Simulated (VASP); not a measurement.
Computed with PBEsol GGA, VASP's PBE PAW potentials (set 64) (plane waves; VASP).

VASP ran on this input.

File POSCAR:
```
C
1
    2.1273200000    -1.2282800000     0.0000000000
    2.1273200000     1.2282800000     0.0000000000
   -1.3790690000     0.0000000000     3.5028350000
C
2
Direct
  0.8309860000   0.8259280000  -0.0013790000
  0.1690140000   0.1740720000   1.0013790000
```

### INCAR
```
# general
SYSTEM = C
PREC   = Accurate
ENCUT  = 400   # plane-wave cut-off (eV)
LREAL  = .FALSE.
LASPH  = .TRUE.   # aspherical one-centre terms

# electronic loop
EDIFF  = 1E-6   # SCF stop (eV)
NELM   = 100   # most electronic steps
ALGO   = Normal   # blocked Davidson

# smearing
ISMEAR = 0   # Gaussian
SIGMA  = 0.05

# functional
GGA    = PS

# ions
ISIF   = 2   # forces and stress, cell fixed

# output
LWAVE  = .FALSE.
LCHARG = .FALSE.
```

**KPOINTS**
```
Automatic mesh
0
Gamma
16 16 9
0 0 0
```

POTCAR, in this order: C (PBE.64 set). Program: vasp_std.

What VASP printed:

File OSZICAR:
```
       N       E                     dE             d eps       ncg     rms          rms(c)
DAV:   1    -0.483952649379E+01   -0.48395E+01   -0.37574E+03 19552   0.717E+02
DAV:   2    -0.203087818024E+02   -0.15469E+02   -0.14631E+02 28424   0.100E+02
DAV:   3    -0.204746040435E+02   -0.16582E+00   -0.16582E+00 22488   0.117E+01
DAV:   4    -0.204751378289E+02   -0.53379E-03   -0.53379E-03 31048   0.616E-01
DAV:   5    -0.204751380465E+02   -0.21757E-06   -0.21776E-06 22176   0.857E-03    0.650E+00
DAV:   6    -0.195551618004E+02    0.91998E+00   -0.97817E-01 22024   0.694E+00    0.379E+00
DAV:   7    -0.192584659126E+02    0.29670E+00   -0.10415E+00 24600   0.713E+00    0.987E-01
DAV:   8    -0.192599843142E+02   -0.15184E-02   -0.10754E-02 23272   0.901E-01    0.733E-02
DAV:   9    -0.192599249132E+02    0.59401E-04   -0.36801E-04 26848   0.153E-01    0.479E-02
DAV:  10    -0.192600117423E+02   -0.86829E-04   -0.11796E-04 20232   0.886E-02    0.208E-02
DAV:  11    -0.192600121818E+02   -0.43951E-06   -0.35776E-06 27080   0.143E-02
   1 F= -.19260012E+02 E0= -.19260012E+02  d E =-.400008E-07
```

### OUTCAR
```
------------------------ aborting loop because EDIFF is reached ----------------------------------------
  FORCE on cell =-STRESS in cart. coord.  units (eV):
  Direction    XX          YY          ZZ          XY          YZ          ZX
  --------------------------------------------------------------------------------------
  Total       -0.3883783      0.6230966     -0.2303727      0.1714599     -0.0057789     -0.0224944
  in kB      -33.9926968     54.5363522    -20.1633018     15.0069771     -0.5057970     -1.9688146
  external PRESSURE =       0.1267845 kB  Pullay stress =       0.0000000 kB
  volume of cell :       18.31
      direct lattice vectors                 reciprocal lattice vectors
     2.127320000 -1.228280000  0.000000000     0.235037512 -0.407073306  0.092534460
     2.127320000  1.228280000  0.000000000     0.235037512  0.407073306  0.092534460
    -1.379069000  0.000000000  3.502835000     0.000000000  0.000000000  0.285483044
 POSITION                                       TOTAL-FORCE (eV/Angst)
 -----------------------------------------------------------------------------------
      2.14762     -0.00621      3.49800         2.030515      0.750637      0.168215
      0.72795      0.00621      0.00483        -2.030515     -0.750637     -0.168215
 -----------------------------------------------------------------------------------
    total drift:                                0.000000     -0.000000     -0.000000
  FREE ENERGIE OF THE ION-ELECTRON SYSTEM (eV)
  ---------------------------------------------------
  free  energy   TOTEN  =       -19.2600121818 eV

  energy  without entropy=      -19.2600121418  energy(sigma->0) =      -19.26001216
```
(Selected blocks of OUTCAR.)

File OUTCAR:
```
 val. band max:        4.2285371495   @ k =  -0.3125   0.3125   0.0000

 cond. band min:       4.4979042205   @ k =  -0.3125   0.3125   0.0000


 Fermi energy:         4.3620143452

 k-point     1 :       0.0000    0.0000    0.0000
  band No.  band energies     occupation
      1     -15.3801      2.00000
      2      -2.5770      2.00000
      3       0.7225      2.00000
      4       1.9369      2.00000
      5       7.9891      0.00000
      6      11.9388      0.00000
      7      13.5118      0.00000
      8      15.8715      0.00000

 k-point     2 :       0.0625    0.0000   -0.0000
  band No.  band energies     occupation
      1     -15.2858      2.00000
      2      -2.4776      2.00000
      3       0.4320      2.00000
      4       1.6521      2.00000
      5       8.1221      0.00000
      6      12.1528      0.00000
      7      13.7427      0.00000
      8      15.5336      0.00000

 k-point     3 :       0.0000   -0.0625    0.0000
  band No.  band energies     occupation
      1     -15.2860      2.00000
      2      -2.4766      2.00000
      3       0.3984      2.00000
      4       1.6873      2.00000
      5       8.1226      0.00000
      6      12.2820      0.00000
      7      13.5874      0.00000
      8      15.5234      0.00000

 k-point     4 :       0.1250    0.0000   -0.0000
  band No.  band energies     occupation
      1     -15.0035      2.00000
      2      -2.1785      2.00000
      3      -0.4078      2.00000
      4       0.9654      2.00000
      5       8.5210      0.00000
      6      12.4876      0.00000
      7      14.5392      0.00000
      8      14.6125      0.00000

 k-point     5 :       0.0000   -0.1250    0.0000
  band No.  band energies     occupation
      1     -15.0046      2.00000
      2      -2.1748      2.00000
      3      -0.5033      2.00000
      4       1.0688      2.00000
      5       8.5225      0.00000
      6      12.8437      0.00000
      7      14.1159      0.00000
...
```

At this cut-off the stress carries a Pulay error, which pulls relaxed volumes low.

The structure is graphite, from a computed database's C entry; how it stands against other phases isn't given here. The gap between the printed band edges comes from the k-mesh, which misses the band crossing near K: graphite is a semimetal. The cell was not relaxed at this level, atoms are displaced from their ideal sites.
